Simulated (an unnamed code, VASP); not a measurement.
# Cross-check of NaCaF3 between VASP and the unnamed code, part 2 of 2

Wanted: the spread between two codes on one cell, functional and k mesh. The cell is generated by rule, not measured, and may not be a known phase. The two relaxations start from unlike cells of this crystal (the structure described is the unnamed code's start), so only their ends are compared.

VASP 6.6.1 and the unnamed code.

So far: The structure; VASP: relaxation of cell and atoms, PBE with D3(BJ), pair 1.

The structure was built from a prototype and need not be the compound's stable phase.

**3. The unnamed code: relaxation of cell and atoms, PBE with D3(BJ), pair 1**

Level of this step: the unnamed code beside VASP: Kohn-Sham DFT, plane waves, PBE with D3(BJ) (unnamed code).

The unnamed code runs on its default PAW (the set named soft_2) files.

Its own start cell and the same functional and mesh now go to the unnamed code, which takes its cutoff from its data sets.

Contents of input.yaml:

```yaml
crystal:
  lattice:
    - [-4.3977833632, 0.0, 0.0]
    - [0.0, -4.3977833632, -4.3977833632]
    - [0.0, -4.3977833632, 4.3977833632]
  atoms:
    - { symbol: Na, position: [0.0, 0.5, 0.5] }
    - { symbol: Na, position: [0.0, 0.0, 0.0] }
    - { symbol: Ca, position: [0.5, 1.0, 0.5] }
    - { symbol: Ca, position: [0.5, 0.5, 0.0] }
    - { symbol: F, position: [0.0, 1.0, 0.5] }
    - { symbol: F, position: [0.0, 0.5, 0.0] }
    - { symbol: F, position: [0.5, 0.1817838158, 0.8182161842] }
    - { symbol: F, position: [0.5, 0.8182161842, 0.1817838158] }
    - { symbol: F, position: [0.5, 0.3182161842, 0.3182161842] }
    - { symbol: F, position: [0.5, 0.6817838158, 0.6817838158] }
kpoints:
  mp_grid: { grid: [6, 4, 4] }
hamiltonian:
  xc: pbe
  dispersion: d3bj
scf:
  occupations: { method: fixed }
output:
  forces: true
  stress: true
  eigenvalues: true
relax:
  adjacent_minimum: "off"
  f_tol: 0.002
  max_steps: 120
  cell: { stress_tol: 0.03 }
```

The run is started by

```
$ dft run input.yaml --threads 4 --pin off --max-ram 7168MiB --backend cpu --events-out ev --progress --plain --runs-dir out
```

Numbers of over 12 decimals in the logs are rounded to 6 here.

Log:

```text
Engine: dft, aarch64-unknown-linux-gnu
Pseudopotentials: kind: paw
Pseudopotential: Na, paw, valence charge 9, recommended cutoff 420 eV (normal), Na.paw
Pseudopotential: Ca, paw, valence charge 10, recommended cutoff 420 eV (normal), Ca.paw
Pseudopotential: F, paw, valence charge 7, recommended cutoff 420 eV (normal), F.paw
Functional definition: PBE
  parameter kappa = 0.804
  parameter beta = 0.066725
  exchange = pbe_x(kappa = kappa, mu = beta*pi^2/3)
  correlation = pbe_c(beta = beta)
Crystal: 10 atoms, lattice volume = 170.111 Å³
Basis set: ecut = 420 eV, 3395 PW (Γ), exchange–correlation on 60×90×90 points (8 copies of the dense FFT grid, shifted against one another)
Bands: 50, of which v1, the nominal top of the filled ones, is band 40 counted from 1 (39 counted from 0)
Symmetry: 16 space group operations
Space group: P4/mbm (ITA 127), of the structure as read, at distance tolerance 5.5e-5 Å
k-points: 24 of 96
Non-local potential: Na, projectors of the file, l = 0: 3, l = 1: 2, l = 2: 1
Non-local potential: Ca, projectors of the file, l = 0: 3, l = 1: 2, l = 2: 2
Non-local potential: F, projectors of the file, l = 0: 2, l = 1: 2, l = 2: 1
PAW form: soft (Blöchl's): semilocal exchange-correlation on the pseudo side does not see the compensation charge
PAW one-centre angular grid: Na, 110 points (default); XC on 64 Gauss nodes
PAW one-centre angular grid: Ca, 110 points (default); XC on 64 Gauss nodes
PAW one-centre angular grid: F, 110 points (default); XC on 64 Gauss nodes
Initial density: superposition of atomic densities (neutral atoms: chi_scale 0, normalization atom), corrected by the library's trained network
Initial wavefunctions: pseudopotential atomic-orbital guess
Functional: x = pbe(κ = 0.804, μ = 0.219515), c = pbe(β = 0.066725)
SCF iter   1: F=—  HF=-11474.512863 eV  |F-HF|=—  |Δ(HF+E_count)|=         —  Δρ=6.31e-4  dr2=6.41e-4  ethr=1.77e-3  ⟨swp⟩=5.4  Hψ=4709  notcnv=0  defer=182
preconditioner: auto → Resta (q_TF=auto, 2.406 Å⁻¹)  ε∞=2.6  [insulator: Δε(μ)=5.424 eV  Ē_g=19.050 eV  n_scr=38 (ndim 8)  ℏωp=24.2 eV  f_vac=0.217  ε∞_Penn≈2.6]
SCF iter   2: F=—  HF=-11474.513537 eV  |F-HF|=—  |Δ(HF+E_count)|=   6.74e-4  Δρ=3.43e-4  dr2=1.95e-4  ethr=8.02e-7  ⟨swp⟩=2.2  Hψ=2362  notcnv=0  defer=192
SCF iter   3: F=—  HF=-11474.513830 eV  |F-HF|=—  |Δ(HF+E_count)|=   2.93e-4  Δρ=2.04e-4  dr2=6.78e-5  ethr=2.43e-7  ⟨swp⟩=2.0  Hψ=1781  notcnv=0  defer=192
SCF iter   4: F=—  HF=-11474.514870 eV  |F-HF|=—  |Δ(HF+E_count)|=   1.04e-3  Δρ=4.60e-5  dr2=3.13e-6  ethr=8.48e-8  ⟨swp⟩=2.0  Hψ=2082  notcnv=0  defer=185
SCF iter   5: F=—  HF=-11474.514873 eV  |F-HF|=—  |Δ(HF+E_count)|=   3.49e-6  Δρ=1.87e-5  dr2=3.90e-7  ethr=3.91e-9  ⟨swp⟩=2.2  Hψ=1645  notcnv=0  defer=191
SCF iter   6: F=-11474.514874 eV  HF=-11474.514874 eV  |F-HF|=4.21e-8  |Δ(HF+E_count)|=   1.18e-6  Δρ=7.70e-6  dr2=6.64e-8  ethr=1.25e-10  ⟨swp⟩=13.8  Hψ=6893  notcnv=0
SCF 1 converged in 6 iterations: F = -11474.514874 eV  dr2 = 6.64e-8
  greatest PAW one-centre occupation: 0.999 electrons in one spin orbital (limit 2), on the Na atom at site 1 (counted from 0), in its partial waves of l = 0
relax step   1: F+E_penalty+E_count = -11474.51487414 eV  Δ(F+E_penalty+E_count) = +0.000e0 eV  max|allowed force component| = 2.189e-1 eV/Å  Δτ_max = 0.0000 Å  P = -2.733 GPa  Ω = 170.111 Å³  (6 SCF iters, dr2 threshold 1.00e-7 eV, accepted)
[...]
relax step   8: F+E_penalty+E_count = -11474.76106209 eV  Δ(F+E_penalty+E_count) = +1.740e-4 eV  max|allowed force component| = 1.099e-4 eV/Å  Δτ_max = 0.0008 Å  P = +0.005 GPa  Ω = 155.688 Å³  energy of the carried Pulay correction = +2.815e-3 eV  (5 SCF iters, dr2 threshold 1.29e-8 eV, accepted)
[...]
relax step   9: F+E_penalty+E_count = -11474.75857827 eV  Δ(F+E_penalty+E_count) = +2.484e-3 eV  max|allowed force component| = 1.650e-4 eV/Å  Δτ_max = 0.0000 Å  P = -0.019 GPa  Ω = 155.688 Å³  stress off target by 2.31e-2 GPa  SCF on the basis re-selected at this cell (its energy is not comparable with the rows above)  (8 SCF iters)
basis re-selected at this cell: Δ(F+E_penalty+E_count) = +2.484e-3 eV, ΔP = -0.024 GPa vs the last step (what re-selecting the basis moved, of the pressure what is left beyond the Pulay correction that the steps carried, after the strain that the cell walked since its last selection, with what the two solves' SCF thresholds leave and, on support functions, any second-order correction that the steps lacked; it is no measure of the basis error at this ecutwfc). The dense FFT grid was sized anew with the basis: this SCF ran on 30×40×40 points, the steps before it on 30×45×45, so part of this shift can come from that change (see relax.cell in the input reference). [rest of the remark cut]
SCF converged after 8 iterations
Free energy (F): -11474.758578 eV
Harris-Foulkes:  -11474.758578 eV  (|F-HF|=5.46e-12)
Internal energy: -11474.758578 eV  (E = F + TS)
E sigma→0 (E₀):  -11474.758578 eV
Fermi energy:    1.142747 eV
--- Per-component energies (eV) ---
  E_band       = -957.913998
  E_kinetic    = 2045.190104
  E_local      = -7625.644654  (includes V_loc(G=0)·N_el)
  E_nonlocal   = 797.254159
  E_hartree    = 2747.503126
  E_xc         = -837.488244
  E_vxc        = -1064.169466  (∫ρ·V_xc dr)
  E_paw        = -3446.490473  (= ΣΔE_a)
  E_vpaw       = -605.562725  (= ΣTr[D̂ρ^β])
  E_aug_tail   = 0.012342  (compensation charges beyond the density's cutoff)
  E_ewald      = -5153.730302
  E_disp       = -1.364636  (pairwise vdW)
  E_smearing   = -0.000000  (= −TS)
  E_closure    = -0.000000  (closes the sum)
  Σ components = -11474.758578   (vs F -11474.758578, Δ=0.00e0)
--- Forces (eV/Å), atoms counted from 1 ---
  atom   1  Na     0.00000000     0.00000000     0.00000000
  atom   2  Na     0.00000000     0.00000000    -0.00000000
  atom   3  Ca     0.00000000    -0.00000000    -0.00000000
  atom   4  Ca     0.00000000     0.00000000    -0.00000000
  atom   5  F     -0.00000000     0.00000000     0.00000000
  atom   6  F     -0.00000000    -0.00000000     0.00000000
  atom   7  F     -0.00000000     0.00000000    -0.00016504
  atom   8  F      0.00000000    -0.00000000     0.00016504
  atom   9  F     -0.00000000     0.00016504    -0.00000000
  atom  10  F      0.00000000    -0.00016504     0.00000000
  max |Σ_I F_I| component: 8.94e-19 eV/Å
--- Stress (GPa, compression-positive) ---
       -0.011971      -0.000000       0.000000
        0.000000      -0.023073      -0.000000
        0.000000      -0.000000      -0.023073
  P = ⅓ Tr σ = -0.0194 GPa (-0.194 kbar)
--- Band table (eV; the first three rows and the last of 24) ---
  k-point 0: bands = [... 36 lower, 0.5725, 0.6319, 1.1427, 1.1427, 6.6629, 9.6981, 10.1513, 10.1513, ... 6 higher]
  k-point 1: bands = [... 36 lower, 0.6092, 0.6164, 1.0234, 1.1170, 7.0768, 9.3434, 10.2501, 10.2573, ... 6 higher]
  k-point 2: bands = [... 36 lower, 0.5717, 0.5717, 1.0625, 1.0625, 8.1154, 8.1154, 10.3666, 10.3666, ... 6 higher]
  k-point 23: bands = [... 36 lower, 0.7534, 0.7534, 0.8573, 0.8573, 9.8750, 9.8750, 10.4750, 10.4750, ... 6 higher]
--- Relaxed structure (7 steps of the walk, 7 accepted, 2 SCFs on fresh bases) ---
  F+E_penalty+E_count = -11474.75857827 eV   max|allowed force component| = 1.650e-4 eV/Å   (the final SCF, on the basis selected at the relaxed cell)
  cell:  # Å, volume = 155.6884 Å³
    - [-4.352133, 0, 0]
    - [0, -4.229237, -4.229237]
    - [0, -4.229237, 4.229237]
  atoms:
    - { symbol: Na, position: [0, 0.5, 0.5] }
    - { symbol: Na, position: [0, -5.8181972956575285e-19, -6.311264863086131e-19] }
    - { symbol: Ca, position: [0.5, 1.0, 0.5] }
    - { symbol: Ca, position: [0.5, 0.5, 0.0] }
    - { symbol: F, position: [0, 1.0, 0.5] }
    - { symbol: F, position: [0, 0.5, 0.0] }
    - { symbol: F, position: [0.5, 0.161228, 0.838772] }
    - { symbol: F, position: [0.5, 0.838772, 0.161228] }
    - { symbol: F, position: [0.5, 0.338772, 0.338772] }
    - { symbol: F, position: [0.5, 0.661228, 0.661228] }
```

Wall time 4.8 min (4 threads of Arm Neoverse N1, overloaded host).

In the SCF lines HF is the Harris–Foulkes energy and dr2 the Hartree energy of the density residual, in eV; the loop may stop once dr2 is under the threshold and the program's other checks hold. Hψ counts applications of the Hamiltonian.

**4. Differences**

Known differences besides the potentials themselves: fixed occupations in the unnamed code, narrow Gaussian smearing in VASP; the data sets hold 80 valence electrons in the unnamed code (on its default PAW (the set named soft_2) files) and 76 in VASP; the cutoff is 420 eV in the unnamed code and 600 eV in VASP; the unnamed code adds a Pulay correction to the stress that steers its cell, VASP none. Total energies have different zeros and are not compared.

The two programs side by side:

| quantity | unnamed code | VASP | difference |
| --- | --- | --- | --- |
| volume (Å³) | 155.69 | 155.65 | +0.03 % |
| edge a after relaxation, in the typed setting (Å) | 4.352 | 4.356 | -0.10 % |
| edge b after relaxation, in the typed setting (Å) | 5.981 | 5.977 | +0.06 % |

**5. VASP: relaxation of cell and atoms, PBE with D3(BJ), pair 2**

The relaxed volume is the usual yardstick between codes: in a stiff, nearly cubic crystal its relative difference is about their pressure difference at one cell divided by the bulk modulus.

Contents of INCAR:

```
SYSTEM = NaCaF3
PREC = Accurate
ENCUT = 600
EDIFF = 1E-07
NELM = 120
ISMEAR = 0
SIGMA = 0.01
LREAL = .FALSE.
ALGO = Normal
GGA = PE
IVDW = 12
NBANDS = 48
LORBIT = 11
LWAVE = .FALSE.
LCHARG = .FALSE.
ISIF = 3
IBRION = 2
NSW = 80
EDIFFG = -0.005
LASPH = .TRUE.
GGA_COMPAT = .FALSE.
NELMIN = 4
EFERMI = MIDGAP
KPAR = 2
```

Contents of POSCAR:

```
NaCaF3
1.0
    4.2246556978      4.3551330779      0.0000000000
    4.2246556978      0.0000000000      4.2246556978
    4.2246556978      0.0000000000     -4.2246556978
Na Ca F
2 2 6
Direct
    0.0000000000      0.0000000000      0.0000000000
    0.0000000000      0.5000000000      0.5000000000
    0.5000000000      0.2500000000      0.7500000000
    0.5000000000      0.7500000000      0.2500000000
    0.5000000000      0.9101701337      0.5898298663
    0.5000000000      0.5898298663      0.9101701337
    0.0000000000      0.5000000000      0.0000000000
    0.0000000000      0.0000000000      0.5000000000
    0.5000000000      0.0898298663      0.0898298663
    0.5000000000      0.4101701337      0.4101701337
```

Contents of KPOINTS:

```
Automatic mesh
0
Gamma
6 6 6
0 0 0
```

PAW data sets: Na_pv, Ca_sv and F (PBE family, release 64).

The run is started by

```
$ mpirun -np 2 vasp_std
```

Log:

```text
[... set-up lines as in an earlier step ...]
 entering main loop
       N       E                     dE             d eps       ncg     rms          rms(c)
DAV:   1     0.104529407942E+04    0.10453E+04   -0.42398E+04  2968   0.189E+03
DAV:   2     0.744797837192E+02   -0.97081E+03   -0.93221E+03  3272   0.531E+02
DAV:   3    -0.480032208850E+02   -0.12248E+03   -0.12131E+03  3168   0.197E+02
DAV:   4    -0.559806944800E+02   -0.79775E+01   -0.79566E+01  4840   0.454E+01
[...]
DAV:  15    -0.507022754553E+02    0.23550E-06   -0.77123E-07  3136   0.568E-03    0.118E-03
DAV:  16    -0.507022753372E+02    0.11818E-06   -0.12818E-07  2880   0.320E-03    0.258E-04
DAV:  17    -0.507022753161E+02    0.21072E-07   -0.29660E-08  1960   0.114E-03
   1 F= -.52068523E+02 E0= -.52068523E+02  d E =-.520685E+02
[...]
2 F= -.52068541E+02 E0= -.52068541E+02  d E =-.177458E-04
[...]
3 F= -.52068552E+02 E0= -.52068552E+02  d E =-.282876E-04
[...]
4 F= -.52068565E+02 E0= -.52068565E+02  d E =-.134484E-04
[...]
5 F= -.52068573E+02 E0= -.52068573E+02  d E =-.215733E-04
[...]
reached required accuracy - stopping structural energy minimisation
```

Parts of OUTCAR (step 5):

```text
 Edisp (eV)   -1.36408

 Edisp (eV)   -1.36409

  Total      -0.00577     0.02400    -0.00577    -0.00000     0.00000     0.00000
  in kB      -0.05933     0.24696    -0.05933    -0.00000     0.00000     0.00000
  external pressure =        0.04 kB  Pullay stress =        0.00 kB

 POSITION                                       TOTAL-FORCE (eV/Angst)
 -----------------------------------------------------------------------------------
      4.22852      0.00000     -4.22852        -0.000000      0.000000      0.000000
      4.22852      0.00000      0.00000        -0.000000      0.000000      0.000000
      6.34277      2.17706     -2.11426        -0.000000      0.000000     -0.000000
      6.34277      2.17706      2.11426        -0.000000      0.000000      0.000000
      8.45703      2.17706      1.35596        -0.000000     -0.000000      0.003209
      8.45703      2.17706     -1.35596        -0.000000      0.000000     -0.003209
      6.34277      0.00000     -2.11426        -0.000000     -0.000000      0.000000
      2.11426      0.00000     -2.11426        -0.000000      0.000000      0.000000
      2.87256      2.17706      0.00000        -0.003209     -0.000000      0.000000
      5.58447      2.17706      0.00000         0.003209      0.000000      0.000000
 -----------------------------------------------------------------------------------
    total drift:                                0.000000      0.000000     -0.000000

  FREE ENERGIE OF THE ION-ELECTRON SYSTEM (eV)
  ---------------------------------------------------
  free  energy   TOTEN  =       -52.0685731175 eV

  energy  without entropy=      -52.0685731175  energy(sigma->0) =      -52.06857312

[... 1 part as in an earlier step ...]

[... 3 further parts left out ...]
[key lines of the parts left out:]
E-fermi :   0.6617
```

**6. The unnamed code: relaxation of cell and atoms, PBE with D3(BJ), pair 2**

Its own start cell and the same functional and mesh now go to the unnamed code, which takes its cutoff from its data sets.

The two relaxations start from unlike cells of this crystal, so only their ends are compared.

input.yaml, the sections that differ from step 3:

```yaml
crystal:
  lattice:
    - [4.3977833632, 4.3977833632, 0.0]
    - [4.3977833632, 0.0, 4.3977833632]
    - [4.3977833632, 0.0, -4.3977833632]
  atoms:
    - { symbol: Na, position: [0.0, 0.0, 0.0] }
    - { symbol: Na, position: [0.0, 0.5, 0.5] }
    - { symbol: Ca, position: [0.5, 0.25, 0.75] }
    - { symbol: Ca, position: [0.5, 0.75, 0.25] }
    - { symbol: F, position: [0.5, -0.0682161842, 0.5682161842] }
    - { symbol: F, position: [0.5, 0.5682161842, 0.9317838158] }
    - { symbol: F, position: [0.0, 0.5, 0.0] }
    - { symbol: F, position: [0.0, 0.0, 0.5] }
    - { symbol: F, position: [0.5, 0.0682161842, 0.0682161842] }
    - { symbol: F, position: [0.5, 0.4317838158, 0.4317838158] }
kpoints:
  mp_grid: { grid: [6, 6, 6] }
# hamiltonian, scf, output, relax: as in step 3
```

The run is started by

```
$ dft run input.yaml --threads 4 --pin off --max-ram 7168MiB --backend cpu --events-out ev --progress --plain --runs-dir out
```

Log:

```text
[...]
Crystal: 10 atoms, lattice volume = 170.111 Å³
Basis set: ecut = 420 eV, 3383 PW (Γ), exchange–correlation on 90×90×90 points (8 copies of the dense FFT grid, shifted against one another)
Bands: 50, of which v1, the nominal top of the filled ones, is band 40 counted from 1 (39 counted from 0)
Symmetry: 16 space group operations
[...]
k-points: 30 of 216
[...]
- { symbol: Na, position: [0, 0.5, 0.5] }
    - { symbol: Ca, position: [0.500000, 0.250000, 0.750000] }
    - { symbol: Ca, position: [0.500000, 0.75, 0.25] }
    - { symbol: F, position: [0.500000, -0.088753, 0.588753] }
    - { symbol: F, position: [0.500000, 0.588753, 0.911247] }
    - { symbol: F, position: [0, 0.5, 0.0] }
    - { symbol: F, position: [0, 0.0, 0.5] }
    - { symbol: F, position: [0.500000, 0.088753, 0.088753] }
    - { symbol: F, position: [0.500000, 0.411247, 0.411247] }
[key lines of the parts left out:]
SCF converged after 7 iterations
Free energy (F): -11474.763518 eV
Fermi energy:    1.138454 eV
P = ⅓ Tr σ = -0.0152 GPa (-0.152 kbar)
```

The job ended after 61 s (4 threads of Arm Neoverse N1, shared host).

**7. Differences**

What differs besides the data sets and the points named for the pairs above, as far as they apply: the data sets hold 80 valence electrons in the unnamed code (on its default PAW (the set named soft_2) files) and 76 in VASP. Total energies have different zeros and are not compared.

Compared:

| quantity | unnamed code | VASP | difference |
| --- | --- | --- | --- |
| volume (Å³) | 155.69 | 155.71 | -0.01 % |
| edge a after relaxation, in the typed setting (Å) | 6.068 | 6.069 | -0.02 % |
| edge b after relaxation, in the typed setting (Å) | 5.982 | 5.980 | +0.04 % |

**8. What came out**

| Quantity | Value |
| --- | --- |
| difference in edge a after relaxation, in the typed setting (relaxation of cell and atoms, PBE with D3(BJ), pair 1) | -0.10 % |
| difference in edge b after relaxation, in the typed setting (relaxation of cell and atoms, PBE with D3(BJ), pair 2) | 0.038 % |

**Reading.** The difference in edge a after relaxation, in the typed setting is -0.10 % (relaxation of cell and atoms, PBE with D3(BJ), pair 1), within the 1.2 % picked in this series as the mark of a large difference, as far as the stopping tolerances let one tell. The data sets hold unlike numbers of valence electrons (80 in the unnamed code and 76 in VASP), so part of the differences may come from the potentials. 1 further pair of this series is not shown here. How closely two codes agree says nothing of how well the functional describes the real material.

[Lines on the potential files, build, host, timing and source positions are cut from VASP's logs without a mark.]

[Logs are printed without paths, hosts, clocks, repeated set-up lines and the standing remarks that a program may print on its own settings, such as how far it seeks lower states.]

[Hosts, paths, dates, database ids (printed as entryN), source tags and the programs' standing remarks are cut or masked in the printed files.]

[VASP runs that did not converge can be left out without a line of their own.]
